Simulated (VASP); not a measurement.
# Pb₈O₇: nudged elastic band

Pb₈O₇, defect, 15 atoms in the cell. PBE, nudged elastic band; PAW potentials Pb_d, O (PBE set).

Path: a O atom hops into a neighbouring O vacancy; Moving images: 1.

## Input

INCAR.step1:
```
PREC     = Normal         # precision mode
ENCUT    = 400            # plane-wave cutoff, eV
EDIFF    = 1E-6           # SCF threshold, eV
ISMEAR   = 0              # smearing method
SIGMA    = 0.05           # smearing width, eV
LREAL    = False          # projectors in reciprocal space
LASPH    = True           # aspherical terms in the spheres
NELM     = 100            # most SCF steps
ALGO     = Normal         # electronic algorithm
LWAVE    = False          # write WAVECAR
LCHARG   = False          # write CHGCAR
ISYM     = 0            
IBRION   = 2              # ionic algorithm
NSW      = 100            # ionic steps
ISIF     = 2              # what is computed and relaxed
EDIFFG   = -0.02          # ionic threshold
POTIM    = 0.5            # step
KPAR     = 8             
```

INCAR.step3, as INCAR.step1 but for:
```
- IBRION = 2
- ISIF = 2
- EDIFFG = -0.02
- POTIM = 0.5
+ IBRION = 1
+ POTIM = 0.3
+ EDIFFG = -0.05
+ SPRING = -5
+ IMAGES = 1
```

KPOINTS:
```
k-points
0
Gamma
  3 3 3
```

00/POSCAR:
```
Pb8O7
1.0
   -3.9900000000      3.9900000000      5.0100000000
    3.9900000000     -3.9900000000      5.0100000000
    3.9900000000      3.9900000000     -5.0100000000
Pb O
8 7
Direct
    0.3777657400      0.6312127218      0.2465479605
    0.8821885518      0.1276231252      0.2545658116
    0.8846678031      0.6312145550      0.7534506513
    0.3730469500      0.1276258269      0.7454161498
    0.3723750305      0.1269536481      0.2545844810
    0.8687847382      0.6153317329      0.2465487682
    0.8687868552      0.1222344380      0.7534517538
    0.3723772925      0.6178114776      0.7454348050
    0.7500031568      0.7499967002      0.5000001313
    0.7434558192      0.2434599469      0.9999969174
    0.2565398736      0.7565439324      0.0000029065
    0.0018798972      0.0018827686      0.0037653841
    0.4981172276      0.4981200286      0.9962342402
    0.4981242618      0.0018759487      0.4999999917
    0.0018868025      0.4981131490      0.5000000476
```

01/POSCAR:
```
Pb8O7
1.0
   -3.9900000000      3.9900000000      5.0100000000
    3.9900000000     -3.9900000000      5.0100000000
    3.9900000000      3.9900000000     -5.0100000000
Pb O
8 7
Direct
    0.3715818208      0.6249537909      0.2333301208
    0.8352300109      0.1177905723      0.2333263166
    0.8729369847      0.6240654058      0.7383517623
    0.3680059794      0.1191550291      0.7283001925
    0.3981032318      0.1155425842      0.2333399397
    0.8617511347      0.6083791981      0.2333356672
    0.8653275199      0.1141785303      0.7383670406
    0.3603966404      0.6092681148      0.7283155273
    0.7433007247      0.7432877884      0.4865965998
    0.7369562968      0.2388469289      0.9811452793
    0.2441738540      0.7422989106     -0.0188687077
    0.1166669359      0.1166670978      0.2333339878
    0.4900322800      0.4900453911      0.9800696217
    0.4963772276     -0.0055131201      0.4855212646
   -0.0108406416      0.4910337778      0.4855353876
```

02/POSCAR:
```
Pb8O7
1.0
   -3.9900000000      3.9900000000      5.0100000000
    3.9900000000     -3.9900000000      5.0100000000
    3.9900000000      3.9900000000     -5.0100000000
Pb O
8 7
Direct
    0.3645486992      0.6180012247      0.2201169950
    0.8609598605      0.1063797646      0.2120818668
    0.8609567993      0.6155233882      0.7212331566
    0.3645464020      0.1110999709      0.7132152540
    0.3511431400      0.1057098191      0.2121003373
    0.8555667517      0.6021203137      0.2201178951
    0.8602869616      0.1057068958      0.7212516770
    0.3486655213      0.6021179465      0.7132162997
    0.7352157193      0.7352131134      0.4704314725
    0.7352087379      0.2314580373      0.9666666564
    0.2314469845      0.7352196299     -0.0333334402
    0.2314534962      0.2314509969      0.4629018179
    0.4833299186      0.4833365546      0.9666666445
    0.4898781747     -0.0101262660      0.4666695117
   -0.0232071669      0.4767886103      0.4666638558
```

POSCAR.step1:
```
Pb8O7
1.0
   -3.9900000000      3.9900000000      5.0100000000
    3.9900000000     -3.9900000000      5.0100000000
    3.9900000000      3.9900000000     -5.0100000000
Pb O
8 7
Direct
    0.3800000000      0.6300000000      0.2500000000
    0.8800000000      0.1300000000      0.2500000000
    0.8800000000      0.6300000000      0.7500000000
    0.3800000000      0.1300000000      0.7500000000
    0.3700000000      0.1200000000      0.2500000000
    0.8700000000      0.6200000000      0.2500000000
    0.8700000000      0.1200000000      0.7500000000
    0.3700000000      0.6200000000      0.7500000000
    0.7500000000      0.7500000000      0.5000000000
    0.7500000000      0.2500000000      0.0000000000
    0.2500000000      0.7500000000      0.0000000000
    0.0000000000      0.0000000000      0.0000000000
    0.5000000000      0.5000000000      0.0000000000
    0.5000000000      0.0000000000      0.5000000000
    0.0000000000      0.5000000000      0.5000000000
```

POSCAR.step2:
```
Pb8O7
1.0
   -3.9900000000      3.9900000000      5.0100000000
    3.9900000000     -3.9900000000      5.0100000000
    3.9900000000      3.9900000000     -5.0100000000
Pb O
8 7
Direct
    0.3800000000      0.6300000000      0.2500000000
    0.8800000000      0.1300000000      0.2500000000
    0.8800000000      0.6300000000      0.7500000000
    0.3800000000      0.1300000000      0.7500000000
    0.3700000000      0.1200000000      0.2500000000
    0.8700000000      0.6200000000      0.2500000000
    0.8700000000      0.1200000000      0.7500000000
    0.3700000000      0.6200000000      0.7500000000
    0.7500000000      0.7500000000      0.5000000000
    0.7500000000      0.2500000000      0.0000000000
    0.2500000000      0.7500000000      0.0000000000
    0.2500000000      0.2500000000      0.5000000000
    0.5000000000      0.5000000000      0.0000000000
    0.5000000000      0.0000000000      0.5000000000
    0.0000000000      0.5000000000      0.5000000000
```

Commands (each step's output is kept before the next begins):
```
cat potpaw_PBE.64/Pb_d/POTCAR potpaw_PBE.64/O/POTCAR > POTCAR
cp INCAR.step1 INCAR
cp POSCAR.step1 POSCAR
mpirun -np 8 vasp_std > vasp.out
cp POSCAR.step2 POSCAR
mpirun -np 8 vasp_std > vasp.out
# 00 and 02 hold the relaxed ends; the images between are interpolated (pair-distance (IDPP))
cp INCAR.step3 INCAR
mpirun -np 8 vasp_std > vasp.out
```

## Result

- Barrier (eV): 0.819
- Barrier of the reverse step (eV): 0.819
- Energy of the second end over the first (eV): 0.000
- Top of the path (share of its length): 0.50
- Length of the path (Å): 3.40
- Steps of the band: 31
- Ionic steps, all stages: 61
- Electronic steps, all stages: 443

Energy along the relaxed band:

| Image | Distance along the path (Å) | Energy above the first end (eV) | Slope along the path (eV/Å) | Largest force across the path (eV/Å) |
|---|---|---|---|---|
| 0 | 0.000 | 0.000 | relaxed end |  |
| 1 | 1.700 | 0.819 | 0.000 | 0.048 |
| 2 | 3.400 | -0.000 | relaxed end |  |

The cell is PbO (16 atoms) with one O atom missing.

The two ends have the same energy within 0.01 eV.

Limits: the run has no spin polarisation, which an open-shell defect would need; the cell holds 15 atoms, so the vacancy or interstitial meets its own images and the barrier isn't that of a lone defect; the middle image stays on the straight, symmetric line between the sites; a way around it wasn't tried; a single image in the middle can't show two humps with a dip between them, and says nothing of the springs.

VASP 6.6.1 took 1112 s on 8 cores (Intel Xeon Platinum 8488C (Sapphire Rapids)), a shared host.
